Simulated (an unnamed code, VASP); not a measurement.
# Cross-check of BP between VASP and the unnamed code, part 2 of 3

Aim: how closely do two programs agree when they are given the same cell, functional and k mesh? The cell is taken from a series of runs on this material, whose earlier steps may have relaxed, scaled, displaced or heated it; both programs get it as it stands.

VASP 6.6.1 and the unnamed code.

So far: Set-up; the unnamed code: zone-centre phonons, LDA, pair 1.

**3. VASP: zone-centre phonons, LDA, pair 1**

Level of this step: LDA; plane waves and PAW (B, P) (VASP).

The same cell, functional (in two slightly different forms) and mesh now go to VASP, with its own data sets.

Lines of VASP's logs that name or quote its potential files are left out.

The input, INCAR:

```
SYSTEM = BP
PREC = Accurate
ENCUT = 500
EDIFF = 1E-08
NELM = 120
ISMEAR = 0
SIGMA = 0.01
LREAL = .FALSE.
ALGO = Normal
GGA = PW92
NBANDS = 10
LORBIT = 11
LWAVE = .FALSE.
LCHARG = .FALSE.
ISIF = 2
IBRION = 8
LASPH = .TRUE.
GGA_COMPAT = .FALSE.
EFERMI = MIDGAP
NELMDL = -8
KPAR = 2
```

The input, POSCAR:

```
BP
1.0
    3.1790750675      0.0000000000      0.0000000000
   -1.5895375337      2.8082229644      0.0000000000
    0.0000000000      0.0000000000     23.8000000000
B P
1 1
Direct
    0.3341124193      0.6682248386      0.4201680672
    0.6658875807      0.3317751614      0.4201680672
```

The input, KPOINTS:

```
Automatic mesh
0
Gamma
12 12 1
0 0 0
```

The projector-augmented-wave data sets are B and P (LDA family, release 64).

Run with:

```
> mpirun -np 2 vasp_std
```

Numbers of over 12 decimals in the logs are rounded to 6 here.

Log:

```text
[banner, memory and clock lines left out]
running    2 mpi-ranks, on    1 nodes
 distrk:  each k-point on    1 cores,    2 groups
 distr:  one band on    1 cores,    1 groups

 POSCAR found type information on POSCAR B P
 POSCAR found :  2 types and       2 ions
|                                                                             |
|               ----> ADVICE to this user running VASP <----                  |
|                                                                             |
|     You enforced a specific xc type in the INCAR file but a different       |
|     [... a line on the potential file left out ...]
|     I HOPE YOU KNOW WHAT YOU ARE DOING!                                     |
|                                                                             |

 LDA part: xc-table for (Slater(with rela. corr.)+PW92), standard interpolation
 POSCAR, INCAR and KPOINTS ok, starting setup
 FFT: planning ... GRIDC
 FFT: planning ... GRID_SOFT
 FFT: planning ... GRID
 WAVECAR not read
 entering main loop
       N       E                     dE             d eps       ncg     rms          rms(c)
DAV:   1     0.493128309416E+02    0.49313E+02   -0.24864E+03   860   0.502E+02
DAV:   2    -0.918338242517E+01   -0.58496E+02   -0.52663E+02  1208   0.944E+01
DAV:   3    -0.142733203718E+02   -0.50899E+01   -0.50852E+01  1312   0.386E+01
DAV:   4    -0.143225069998E+02   -0.49187E-01   -0.49177E-01  1414   0.427E+00
DAV:   5    -0.143226601793E+02   -0.15318E-03   -0.15313E-03  1342   0.248E-01
DAV:   6    -0.143226616681E+02   -0.14888E-05   -0.14888E-05  1394   0.200E-02
DAV:   7    -0.143226616798E+02   -0.11685E-07   -0.11682E-07  1374   0.148E-03
DAV:   8    -0.143226616799E+02   -0.13483E-09   -0.13972E-09  1466   0.132E-04    0.728E+00
DAV:   9    -0.135275515651E+02    0.79511E+00   -0.26578E+00  1046   0.639E+00    0.379E+00
DAV:  10    -0.133589334723E+02    0.16862E+00   -0.34003E-01  1288   0.300E+00    0.123E+00
DAV:  11    -0.133409453066E+02    0.17988E-01   -0.60168E-02  1182   0.117E+00    0.301E-01
DAV:  12    -0.133396930816E+02    0.12522E-02   -0.20057E-03  1154   0.256E-01    0.119E-01
DAV:  13    -0.133395914129E+02    0.10167E-03   -0.63957E-04  1178   0.136E-01    0.569E-02
DAV:  14    -0.133397168034E+02   -0.12539E-03   -0.92721E-04  1060   0.114E-01    0.333E-02
[...]
DAV:  20    -0.133410979114E+02   -0.36893E-04   -0.13680E-06  1196   0.431E-03    0.817E-04
DAV:  21    -0.133411226377E+02   -0.24726E-04   -0.14374E-06  1112   0.330E-03    0.655E-04
DAV:  22    -0.133411267475E+02   -0.41098E-05   -0.69972E-08  1192   0.911E-04    0.492E-04
DAV:  23    -0.133411283738E+02   -0.16263E-05   -0.34383E-08  1078   0.702E-04    0.115E-04
DAV:  24    -0.133411288343E+02   -0.46054E-06   -0.53085E-09  1068   0.288E-04    0.707E-05
DAV:  25    -0.133411288741E+02   -0.39798E-07   -0.21639E-10  1222   0.697E-05    0.364E-05
DAV:  26    -0.133411288992E+02   -0.25119E-07   -0.19675E-10   920   0.538E-05    0.112E-05
DAV:  27    -0.133411288997E+02   -0.49863E-09    0.19868E-11  1234   0.121E-05
   1 F= -.13341129E+02 E0= -.13341129E+02  d E =0.000000E+00
 Linear response reoptimize wavefunctions to high precision
DAV:   1    -0.133411288996E+02    0.15882E-09    0.17322E-11   936   0.103E-05
DAV:   2    -0.133411288995E+02    0.20691E-10    0.24220E-11  1444   0.208E-06
 Linear response DOF=           6
 Linear response progress:
  Degree of freedom:   1/  6
       N       E                     dE             d eps       ncg     rms          rms(c)
RMM:   1    -0.479122481882E-01   -0.47912E-01    0.14008E-02  3306   0.125E+00
RMM:   2    -0.452398111612E-01    0.26724E-02   -0.17830E-03  2681   0.278E-01    0.192E-01
RMM:   3    -0.449843511725E-01    0.25546E-03   -0.62849E-04  2363   0.132E-01    0.100E-01
RMM:   4    -0.453935059529E-01   -0.40915E-03   -0.59657E-04  2374   0.125E-01    0.124E-02
RMM:   5    -0.453316122548E-01    0.61894E-04   -0.19077E-05  2516   0.293E-02    0.166E-03
RMM:   6    -0.453363891777E-01   -0.47769E-05   -0.68050E-07  2763   0.488E-03    0.111E-03
RMM:   7    -0.453307363178E-01    0.56529E-05   -0.74465E-08  2609   0.184E-03    0.461E-04
RMM:   8    -0.453349219347E-01   -0.41856E-05   -0.27920E-08  2849   0.914E-04    0.884E-05
RMM:   9    -0.453346677953E-01    0.25414E-06    0.26944E-09  2934   0.246E-04    0.364E-05
RMM:  10    -0.453345421125E-01    0.12568E-06    0.16710E-08  3053   0.836E-05    0.703E-06
RMM:  11    -0.453344941336E-01    0.47979E-07   -0.54495E-08  3088   0.466E-05    0.419E-06
RMM:  12    -0.453344866376E-01    0.74960E-08   -0.48120E-08  3086   0.355E-05    0.828E-07
 first order change of Fermi-energy  -0.90032E-07
 force on displaced ion       1 direction 1 : -26.452   0.021   0.000
 Linear response progress:
  Degree of freedom:   2/  6
       N       E                     dE             d eps       ncg     rms          rms(c)
RMM:   1    -0.475775116303E-01   -0.47578E-01    0.16351E-02  1881   0.125E+00
RMM:   2    -0.450776035159E-01    0.24999E-02   -0.18300E-03  1556   0.280E-01    0.193E-01
RMM:   3    -0.448051562137E-01    0.27245E-03   -0.66497E-04  1368   0.134E-01    0.100E-01
RMM:   4    -0.452073424469E-01   -0.40219E-03   -0.61528E-04  1398   0.125E-01    0.126E-02
RMM:   5    -0.451418060526E-01    0.65536E-04   -0.19402E-05  1531   0.297E-02    0.165E-03
[...]
RMM:  13    -0.451441548830E-01   -0.23515E-07   -0.97582E-08  1870   0.454E-05    0.291E-06
RMM:  14    -0.451441500406E-01    0.48425E-08   -0.94447E-08  1847   0.317E-05    0.176E-06
 first order change of Fermi-energy  -0.28269E-01
 force on displaced ion       1 direction 2 :  -0.000 -25.784   0.000
 Linear response progress:
  Degree of freedom:   3/  6
       N       E                     dE             d eps       ncg     rms          rms(c)
RMM:   1    -0.481593474872E-01   -0.48159E-01    0.16300E-02  1584   0.108E+00
RMM:   2    -0.484046186226E-01   -0.24527E-03   -0.77591E-04  1504   0.179E-01    0.150E-01
RMM:   3    -0.481863116403E-01    0.21831E-03   -0.50165E-04  1611   0.103E-01    0.764E-02
RMM:   4    -0.483528082720E-01   -0.16650E-03   -0.20274E-04  1640   0.676E-02    0.160E-02
RMM:   5    -0.483160410163E-01    0.36767E-04   -0.14905E-05  1570   0.176E-02    0.305E-03
RMM:   6    -0.483058533646E-01    0.10188E-04   -0.50761E-07  1607   0.401E-03    0.884E-04
RMM:   7    -0.482990412643E-01    0.68121E-05   -0.12455E-07  1599   0.159E-03    0.210E-04
RMM:   8    -0.483004972475E-01   -0.14560E-05   -0.14136E-08  1738   0.538E-04    0.976E-05
RMM:   9    -0.483010717413E-01   -0.57449E-06   -0.92473E-09  1781   0.307E-04    0.832E-05
RMM:  10    -0.483013990416E-01   -0.32730E-06   -0.16181E-08  1845   0.313E-04    0.340E-05
RMM:  11    -0.483015545116E-01   -0.15547E-06   -0.49295E-09  1798   0.170E-04    0.248E-05
RMM:  12    -0.483015126723E-01    0.41839E-07   -0.32009E-09  1866   0.118E-04    0.110E-05
RMM:  13    -0.483014822845E-01    0.30388E-07   -0.13686E-09  1870   0.653E-05    0.608E-06
RMM:  14    -0.483014840834E-01   -0.17989E-08    0.53695E-10  1868   0.570E-05    0.480E-06
 first order change of Fermi-energy  -0.45036E-04
 force on displaced ion       1 direction 3 :   0.000   0.000  -3.164
 Linear response progress:
  Degree of freedom:   4/  6
       N       E                     dE             d eps       ncg     rms          rms(c)
RMM:   1    -0.470495920407E-01   -0.47050E-01    0.11842E-02  3322   0.155E+00
RMM:   2    -0.446476580347E-01    0.24019E-02   -0.16049E-03  2584   0.297E-01    0.200E-01
RMM:   3    -0.447286650150E-01   -0.81007E-04   -0.21400E-04  2374   0.886E-02    0.106E-01
RMM:   4    -0.451237877341E-01   -0.39512E-03   -0.17218E-04  2479   0.691E-02    0.141E-02
RMM:   5    -0.451217108392E-01    0.20769E-05   -0.65233E-06  2648   0.148E-02    0.829E-03
RMM:   6    -0.451015879699E-01    0.20123E-04   -0.51899E-07  2662   0.447E-03    0.552E-03
RMM:   7    -0.451053910182E-01   -0.38030E-05   -0.31262E-08  2598   0.120E-03    0.668E-04
RMM:   8    -0.451061442190E-01   -0.75320E-06   -0.88283E-09  2847   0.336E-04    0.143E-04
RMM:   9    -0.451056762820E-01    0.46794E-06   -0.53832E-09  2920   0.128E-04    0.411E-05
RMM:  10    -0.451057905274E-01   -0.11425E-06    0.83178E-09  3022   0.657E-05    0.117E-05
RMM:  11    -0.451057609456E-01    0.29582E-07   -0.11259E-08  3005   0.453E-05    0.650E-06
RMM:  12    -0.451057588323E-01    0.21133E-08   -0.29394E-08  3095   0.392E-05    0.528E-07
 first order change of Fermi-energy  -0.38370E-04
 force on displaced ion       2 direction 1 : -26.456   0.032   0.000
 Linear response progress:
  Degree of freedom:   5/  6
       N       E                     dE             d eps       ncg     rms          rms(c)
RMM:   1    -0.471192352392E-01   -0.47119E-01    0.17822E-02  1909   0.156E+00
RMM:   2    -0.451337436818E-01    0.19855E-02   -0.16878E-03  1483   0.303E-01    0.203E-01
RMM:   3    -0.452181323261E-01   -0.84389E-04   -0.22476E-04  1374   0.916E-02    0.107E-01
RMM:   4    -0.456170189305E-01   -0.39889E-03   -0.16688E-04  1501   0.693E-02    0.146E-02
RMM:   5    -0.456177834233E-01   -0.76449E-06   -0.62203E-06  1594   0.151E-02    0.856E-03
RMM:   6    -0.455978893273E-01    0.19894E-04   -0.87531E-07  1613   0.449E-03    0.580E-03
RMM:   7    -0.455996856766E-01   -0.17963E-05   -0.26078E-07  1611   0.121E-03    0.118E-03
RMM:   8    -0.456010317333E-01   -0.13461E-05   -0.67568E-08  1697   0.394E-04    0.293E-04
RMM:   9    -0.456008053234E-01    0.22641E-06   -0.54634E-08  1683   0.148E-04    0.266E-05
RMM:  10    -0.456008674964E-01   -0.62173E-07   -0.94555E-08  1705   0.793E-05    0.132E-05
RMM:  11    -0.456008082817E-01    0.59215E-07   -0.24484E-07  1815   0.749E-05    0.145E-05
RMM:  12    -0.456008400589E-01   -0.31777E-07   -0.28667E-07  1859   0.636E-05    0.104E-05
RMM:  13    -0.456008441692E-01   -0.41103E-08   -0.45762E-07  1866   0.576E-05    0.682E-06
RMM:  14    -0.456008572877E-01   -0.13119E-07   -0.20099E-07  1871   0.507E-05    0.283E-06
RMM:  15    -0.456008561279E-01    0.11598E-08   -0.51665E-07  1836   0.478E-05    0.200E-06
RMM:  16    -0.456008548918E-01    0.12361E-08   -0.98808E-08  1838   0.455E-05    0.486E-07
 first order change of Fermi-energy   0.28381E-01
 force on displaced ion       2 direction 2 :  -0.000 -25.795   0.000
 Linear response progress:
  Degree of freedom:   6/  6
       N       E                     dE             d eps       ncg     rms          rms(c)
RMM:   1    -0.775782131630E-01   -0.77578E-01    0.46139E-02  1690   0.145E+00
RMM:   2    -0.781353860036E-01   -0.55717E-03   -0.22975E-03  1481   0.291E-01    0.720E-02
RMM:   3    -0.781680943885E-01   -0.32708E-04   -0.17434E-04  1539   0.713E-02    0.505E-02
RMM:   4    -0.781772681558E-01   -0.91738E-05   -0.33327E-05  1623   0.298E-02    0.142E-02
RMM:   5    -0.781591666391E-01    0.18102E-04   -0.28144E-06  1579   0.808E-03    0.471E-03
RMM:   6    -0.781615878461E-01   -0.24212E-05   -0.28635E-07  1662   0.248E-03    0.143E-03
RMM:   7    -0.781711421166E-01   -0.95543E-05   -0.81926E-08  1608   0.136E-03    0.294E-04
RMM:   8    -0.781736421973E-01   -0.25001E-05   -0.35708E-08  1595   0.654E-04    0.190E-04
RMM:   9    -0.781749633176E-01   -0.13211E-05   -0.31807E-08  1772   0.486E-04    0.913E-05
RMM:  10    -0.781760428093E-01   -0.10795E-05   -0.32276E-08  1783   0.402E-04    0.359E-05
RMM:  11    -0.781758527243E-01    0.19008E-06   -0.51507E-09  1867   0.167E-04    0.344E-05
RMM:  12    -0.781759785787E-01   -0.12585E-06   -0.43437E-09  1867   0.172E-04    0.106E-05
RMM:  13    -0.781759946544E-01   -0.16076E-07    0.44488E-09  1878   0.813E-05    0.522E-06
RMM:  14    -0.781759951007E-01   -0.44630E-09    0.20569E-08  1873   0.521E-05    0.267E-06
 first order change of Fermi-energy   0.15980E-04
 force on displaced ion       2 direction 3 :  -0.000  -0.000  -3.165
 Linear response finished
```

From OUTCAR (step 3):

```text
ion  position               nearest neighbor table
   1  0.334  0.668  0.420-   2 1.85   2 1.85   2 1.86
   2  0.666  0.332  0.420-   1 1.85   1 1.85   1 1.86

  LATTYP: Found a base centered orthorhombic cell.
 ALAT       =     3.1790750675
 B/A-ratio  =     1.7666918237
 C/A-ratio  =     7.4864542342

 Subroutine GETGRP returns: Found  4 space group operations
 (whereof  2 operations were pure point group operations)

The static configuration has the point symmetry C_1h.
 The point group associated with its full space group is C_2v.

 Found     43 irreducible k-points:

   k-points           NKPTS =     43   k-points in BZ     NKDIM =     43   number of bands    NBANDS=     10

   dimension x,y,z NGX =    24 NGY =   24 NGZ =  180
   dimension x,y,z NGXF=    48 NGYF=   48 NGZF=  360

   ENCUT  =  500.0 eV  36.75 Ry    6.06 a.u.   5.80  5.88 43.39*2*pi/ulx,y,z

   NELECT =       8.0000    total number of electrons

 k-points in reciprocal lattice and weights: Automatic mesh
   0.00000000  0.00000000  0.00000000       0.007
   0.08333333  0.00000000  0.00000000       0.028
   0.16666667  0.00000000  0.00000000       0.028
   0.25000000  0.00000000  0.00000000       0.028
   0.33333333  0.00000000  0.00000000       0.028
   0.41666667  0.00000000  0.00000000       0.028
   0.50000000  0.00000000  0.00000000       0.014
   0.00000000  0.08333333  0.00000000       0.014
   0.08333333  0.08333333  0.00000000       0.028
[...]
0.16666667  0.41666667  0.00000000       0.014
   0.00000000  0.50000000  0.00000000       0.007

 average (electrostatic) potential at core
       1 -41.6021       2 -93.3488

  Total       -0.5093800     -1.6855429     -0.0082731     -0.0000000      0.0000000      0.0000000
  in kB       -3.8409899    -12.7098687     -0.0623836     -0.0000000      0.0000000      0.0000000
  external PRESSURE =      -5.5377474 kB  Pullay stress =       0.0000000 kB

  energy-cutoff  :      500.00
  volume of cell :      212.48
      direct lattice vectors                 reciprocal lattice vectors
     3.179075067  0.000000000  0.000000000     0.314556901  0.178048540  0.000000000
    -1.589537534  2.808222964  0.000000000     0.000000000  0.356097081  0.000000000
     0.000000000  0.000000000 23.800000000     0.000000000  0.000000000  0.042016807

 POSITION                                       TOTAL-FORCE (eV/Angst)
 -----------------------------------------------------------------------------------
      0.00000      1.87652     10.00000        -0.000000     -0.001940      0.000000
      1.58954      0.93170     10.00000         0.000000      0.001940      0.000000
 -----------------------------------------------------------------------------------
    total drift:                               -0.000000     -0.000002      0.000001

 Eigenvectors and eigenvalues of the dynamical matrix
 ----------------------------------------------------

   1 f  =   28.403204 THz   178.462593 2PiTHz  947.428899 cm-1   117.466160 meV
             X         Y         Z           dx          dy          dz
      0.000000  1.876524 10.000000     0.860957    0.000000    0.000000
      1.589538  0.931699 10.000000    -0.508678   -0.000000    0.000000

   2 f  =   28.043378 THz   176.201743 2PiTHz  935.426414 cm-1   115.978042 meV
             X         Y         Z           dx          dy          dz
      0.000000  1.876524 10.000000    -0.000000    0.860925    0.000000
      1.589538  0.931699 10.000000     0.000000   -0.508733   -0.000000

   3 f  =    9.823641 THz    61.723754 2PiTHz  327.681380 cm-1    40.627295 meV
             X         Y         Z           dx          dy          dz
      0.000000  1.876524 10.000000     0.000000   -0.000000    0.860927
      1.589538  0.931699 10.000000    -0.000000   -0.000000   -0.508729

   4 f/i=    0.000793 THz     0.004983 2PiTHz    0.026456 cm-1     0.003280 meV
             X         Y         Z           dx          dy          dz
      0.000000  1.876524 10.000000     0.508678   -0.000000    0.000000
      1.589538  0.931699 10.000000     0.860957   -0.000000    0.000000

   5 f/i=    0.000848 THz     0.005325 2PiTHz    0.028271 cm-1     0.003505 meV
             X         Y         Z           dx          dy          dz
      0.000000  1.876524 10.000000     0.000000    0.000000   -0.508729
      1.589538  0.931699 10.000000     0.000000    0.000000   -0.860927

   6 f/i=    0.002548 THz     0.016010 2PiTHz    0.084992 cm-1     0.010538 meV
             X         Y         Z           dx          dy          dz
      0.000000  1.876524 10.000000     0.000000    0.508733    0.000000
      1.589538  0.931699 10.000000     0.000000    0.860925    0.000000

 ELASTIC MODULI CONTR FROM IONIC RELAXATION (kBar)
 Direction    XX          YY          ZZ          XY          YZ          ZX
 --------------------------------------------------------------------------------
 XX         -40.0640     32.7941     -0.0097     -0.0000     -0.0000     -0.0000
 YY          32.7941    -26.8434      0.0079     -0.0000      0.0000      0.0000
 ZZ          -0.0097      0.0079     -0.0000      0.0000      0.0000      0.0000
 XY          -0.0000     -0.0000      0.0000    -40.5038     -0.0000     -0.0000
 YZ          -0.0000      0.0000      0.0000     -0.0000     -0.0000     -0.0000
 ZX          -0.0000      0.0000      0.0000     -0.0000     -0.0000     -0.0000
 --------------------------------------------------------------------------------
```

**4. Side by side**

Known differences besides the potentials themselves: fixed occupations in the unnamed code, narrow Gaussian smearing in VASP; the unnamed code cuts the interaction across the vacuum, VASP repeats the sheet without a dipole correction; the cutoff is 420 eV in the unnamed code and 500 eV in VASP; VASP's log shows a relativistic correction to its local exchange, the unnamed code's none. Total energies have different zeros and are not compared.

Both answers:

```
             quantity  unnamed  VASP  difference
optical mode 1 (cm⁻¹)   326.0  327.7     -0.52 %
optical mode 2 (cm⁻¹)   939.0  935.4     +0.38 %
optical mode 3 (cm⁻¹)   950.7  947.4     +0.35 %
```

Modes are paired by rising frequency, not by their patterns, so a pair may set unlike modes beside each other; they are those without the splitting of longitudinal modes. Where the cell holds vacuum, a pressure given here is an average over it and none of the material.

**5. The unnamed code: zone-centre phonons, LDA, pair 2**

Second derivatives magnify differences that forces hide, and they need a tight electronic threshold.

The cell is taken from a series of runs on this material, whose earlier steps may have relaxed, scaled, displaced or heated it; both programs get it as it stands.

The input, input.yaml:

```yaml
crystal:
  lattice:
    - [3.2744473195, 0.0, 0.0]
    - [-1.6372236597, 2.753159769, 0.0]
    - [0.0, 0.0, 23.8]
  atoms:
    - { symbol: B, position: [0.3321463753, 0.6642927506, 0.4201680672] }
    - { symbol: P, position: [0.6678536247, 0.3357072494, 0.4201680672] }
  periodic: [true, true, false]
kpoints:
  mp_grid: { grid: [12, 12, 1] }
hamiltonian:
  xc: lda
  pseudopotentials: { kind: paw, paw: { folder: soft_1 }, xc_functional: pbe }
scf:
  occupations: { method: fixed }
output:
  eigenvalues: true
phonons:
  method: dfpt
```

Run with:

```
> dft run input.yaml --threads 4 --pin off --max-ram 16384MiB --backend cpu --events-out ev --progress --plain --runs-dir out
```

Log:

```text
[...]
Crystal: 2 atoms, lattice volume = 214.559 Å³
Basis set: ecut = 420 eV, 4227 PW (Γ), exchange–correlation on 48×48×320 points (8 copies of the dense FFT grid, shifted against one another)
Bands: 8, of which v1, the nominal top of the filled ones, is band 4 counted from 1 (3 counted from 0)
Symmetry: 4 space group operations
[...]
E sigma→0 (E₀):  -875.550900 eV
Fermi energy:    -5.344460 eV
[...]
--- Band table (eV; the first three rows and the last of 43) ---
[...]
° read free of the cell's end (the report's vacuum.weakly_bound_levels)
[...]
ASR residual: 9.039e-5 → 0.000e0 eV/Å²; symmetrization residual: 1.050e-6 eV/Å²
[...]
ASR residual per site (eV/Å²): 9.04e-5 6.94e-5
  Γ frequencies (cm⁻¹): 0.00 0.00 0.00 329.46 916.20 937.94
[...]
[key lines of the parts left out:]
SCF converged after 10 iterations
Free energy (F): -875.550900 eV
```

Run time: 10 s. Hardware: 4 threads of Arm Neoverse V1, shared host; peak memory 0.55 GiB.

(Part 2 of 3 ends here.)

[Lines on the potential files, build, host, timing and source positions are cut from VASP's logs without a mark.]

[Logs are printed without paths, hosts, clocks, repeated set-up lines and the standing remarks that a program may print on its own settings, such as how far it seeks lower states.]

[Hosts, paths, dates, database ids (printed as entryN), source tags and the programs' standing remarks are cut or masked in the printed files.]

[VASP runs that did not converge can be left out without a line of their own.]
